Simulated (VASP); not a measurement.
Method: revPBE GGA, VASP's PBE PAW potentials (set 64) (plane waves; VASP).

A VASP calculation is set up with these files.

**POSCAR**
```
Tl
1.0
  1.8139702184  -3.1418886996   0.0000000000
  1.8139702184   3.1418886996   0.0000000000
  0.0000000000   0.0000000000   5.7691144858
Tl
2
Direct
  0.3333330000   0.6666670000   0.2500000000
  0.6666670000   0.3333330000   0.7500000000
```

### KPOINTS
```
k-points along high-symmetry lines
10
Line-mode
Reciprocal
  0.000000   0.000000   0.000000 ! GAMMA
 -0.000000   0.500000   0.000000 ! M

 -0.000000   0.500000   0.000000 ! M
 -0.333333   0.666667   0.000000 ! K

 -0.333333   0.666667   0.000000 ! K
  0.000000   0.000000   0.000000 ! GAMMA

  0.000000   0.000000   0.000000 ! GAMMA
  0.000000   0.000000   0.500000 ! A

  0.000000   0.000000   0.500000 ! A
 -0.000000   0.500000   0.500000 ! L

 -0.000000   0.500000   0.500000 ! L
 -0.333333   0.666667   0.500000 ! H

 -0.333333   0.666667   0.500000 ! H
  0.000000   0.000000   0.500000 ! A

 -0.000000   0.500000   0.500000 ! L
 -0.000000   0.500000   0.000000 ! M

 -0.333333   0.666667   0.500000 ! H
 -0.333333   0.666667   0.000000 ! K
```

INCAR:
```
! general
SYSTEM  = Tl
PREC    = Accurate
ENCUT   = 520   ! plane-wave cut-off (eV)
LREAL   = .FALSE.
LASPH   = .TRUE.   ! aspherical one-centre terms
ICHARG  = 11

! electronic loop
EDIFF   = 1E-7   ! SCF stop (eV)
NELM    = 100   ! most electronic steps
ALGO    = Normal
LMAXMIX = 4   ! l cut-off of mixed one-centre charges

! smearing
ISMEAR  = 0   ! Gaussian
SIGMA   = 0.05   ! width (eV)

! functional
GGA     = RE   ! revPBE

! output
LWAVE   = .FALSE.
LCHARG  = .FALSE.
LORBIT  = 11   ! lm-projected
```

POTCAR, in this order: Tl_d (PBE.64 set). Program: vasp_std. Read from the step before: CHGCAR.

The run wrote:

File OUTCAR:
```
 ion  position               nearest neighbor table
   1  0.333  0.667  0.250-   2 3.56   2 3.56   2 3.56   2 3.56   2 3.56   2 3.56
   2  0.667  0.333  0.750-   1 3.56   1 3.56   1 3.56   1 3.56   1 3.56   1 3.56
  LATTYP: Found a hexagonal cell.
 ALAT       =     3.6279405389
 C/A-ratio  =     1.5901899229
 Subroutine PRICEL returns:
 Original cell was already a primitive cell.
 Subroutine GETGRP returns: Found 24 space group operations
The static configuration has the point symmetry D_3d.
 The point group associated with its full space group is D_6h.
The dynamic configuration has the point symmetry D_3d.
 Subroutine INISYM returns: Found 24 space group operations
   k-points           NKPTS =     90   k-points in BZ     NKDIM =     90   number of bands    NBANDS=     17
   number of dos      NEDOS =    301   number of ions     NIONS =      2
   total plane-waves  NPLWV =  37632
   dimension x,y,z NGX =    28 NGY =   28 NGZ =   48
   dimension x,y,z NGXF=    56 NGYF=   56 NGZF=   96
   ions per type =               2
   PREC   = accura    normal or accurate (medium, high low for compatibility)
   ISTART =      0    job   : 0-new  1-cont  2-samecut
   ICHARG =     11    charge: 1-file 2-atom 10-const
   ISPIN  =      1    spin polarized calculation?
   LNONCOLLINEAR =      F non collinear calculations
   LSORBIT =      F    spin-orbit coupling
   INIWAV =      1    electr: 0-lowe 1-rand  2-diag
   ENCUT  =  520.0 eV  38.22 Ry    6.18 a.u.   6.75  6.75 10.73*2*pi/ulx,y,z
   NELM   =    100;   NELMIN=  2; NELMDL= -5     # of ELM steps
   EDIFF  = 0.1E-06   stopping-criterion for ELM
   LREAL  =      F    real-space projection
   NLSPLINE    = F    spline interpolate recip. space projectors
   LMAXMIX     =    4 max onsite mixed and CHGCAR
   VOSKOWN=      0    Vosko Wilk Nusair interpolation
   EDIFFG = 0.1E-05   stopping-criterion for IOM
   NSW    =      0    number of steps for IOM
   NBLOCK =      1;   KBLOCK =      1    inner block; outer block
   IBRION =     -1    ionic relax: 0-MD 1-quasi-New 2-CG
   NFREE  =      0    steps in history (QN), initial steepest desc. (CG)
   ISIF   =      2    stress and relaxation
   ISYM   =      2    0-nonsym 1-usesym 2-fastsym
...
```

**OSZICAR**
```
       N       E                     dE             d eps       ncg     rms          rms(c)
DAV:   1     0.126761249335E+03    0.12676E+03   -0.14349E+04  3076   0.142E+03
DAV:   2    -0.221854735626E+01   -0.12898E+03   -0.12721E+03  3213   0.289E+02
DAV:   3    -0.441916243653E+01   -0.22006E+01   -0.21725E+01  3531   0.332E+01
DAV:   4    -0.443383903992E+01   -0.14677E-01   -0.14673E-01  3515   0.268E+00
DAV:   5    -0.443402191694E+01   -0.18288E-03   -0.18288E-03  3598   0.302E-01
DAV:   6    -0.443402536708E+01   -0.34501E-05   -0.34503E-05  3562   0.378E-02
DAV:   7    -0.443402545306E+01   -0.85981E-07   -0.85678E-07  3428   0.584E-03
   1 F= -.44340255E+01 E0= -.44336515E+01  d E =-.747978E-03
```

**OUTCAR**
```
 val. band max:        4.8603120550   @ k =  -0.2593   0.5185   0.5000

 cond. band min:       4.9355853939   @ k =   0.0000   0.5000   0.2222



 k-point     1 :       0.0000    0.0000    0.0000
  band No.  band energies     occupation
      1      -6.2870      2.00000
      2      -6.1605      2.00000
      3      -6.1520      2.00000
      4      -6.1520      2.00000
      5      -6.1165      2.00000
      6      -6.1165      2.00000
      7      -6.0775      2.00000
      8      -6.0775      2.00000
      9      -5.8358      2.00000
     10      -5.8358      2.00000
     11      -3.8382      2.00000
     12       0.1975      2.00000
     13       3.0387      2.00000
     14      12.3641      0.00000
     15      12.3641      0.00000
     16      14.1687      0.00000
     17      14.1687      0.00000

 k-point     2 :       0.0000    0.0556    0.0000
  band No.  band energies     occupation
      1      -6.2807      2.00000
      2      -6.1747      2.00000
      3      -6.1428      2.00000
      4      -6.1354      2.00000
      5      -6.1162      2.00000
      6      -6.1079      2.00000
      7      -6.0823      2.00000
      8      -6.0816      2.00000
      9      -5.8438      2.00000
     10      -5.8340      2.00000
     11      -3.7876      2.00000
     12       0.2315      2.00000
     13       3.1021      2.00000
     14      11.6899      0.00000
     15      12.1147      0.00000
     16      13.6516      0.00000
     17      14.3040      0.00000

 k-point     3 :       0.0000    0.1111    0.0000
  band No.  band energies     occupation
      1      -6.2688      2.00000
      2      -6.1878      2.00000
      3      -6.1209      2.00000
      4      -6.1164      2.00000
      5      -6.1051      2.00000
      6      -6.0968      2.00000
      7      -6.0932      2.00000
      8      -6.0829      2.00000
      9      -5.8659      2.00000
     10      -5.8293      2.00000
     11      -3.6350      2.00000
     12       0.3334      2.00000
...
```

The density is held fixed in this step, so its total energy and stress have no physical meaning. Unless said otherwise, spin-orbit coupling is left out, though it shifts the bands of the heavy elements here.

The crystal is Tl in the hcp structure, a metal. The "val. band max" and "cond. band min" in the log are only the highest filled and lowest empty levels at the k-points of the path, so the space between them is not a band gap. It was relaxed first, which changed the volume by +15 %.
